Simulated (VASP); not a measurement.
A 63-atom supercell of SiC (zinc blende) holds Si vacancy in charge state -2. It is relaxed twice: without spin polarisation (moment 0, both spins filled alike, with fractional occupations from the smearing, so not a true open-shell singlet), and spin-polarised with the total moment held at 2 μB. Computed with PBE GGA, VASP's PBE PAW potentials (set 64) (plane waves; VASP 6.6.1). Run with PREC = Normal, LREAL = Auto, ISYM = 0, NELECT = 254.0, EDIFF = 1E-5, 400 eV cut-off, 1×1×1 Γ-centred mesh, Gaussian smearing of 0.050 eV, potentials Si C.

The cell is charged, with a uniform compensating background. The supercell is sampled at Γ alone, which is coarse: total energies, pressure and levels can be off, energies of defects by several tenths of an eV.

### Question
Which spin state lies lower, and by how much?

### Answer
The state with 2 μB lies lower, by 0.39 eV.

The cell is a supercell with a defect, built from SiC (zinc blende).
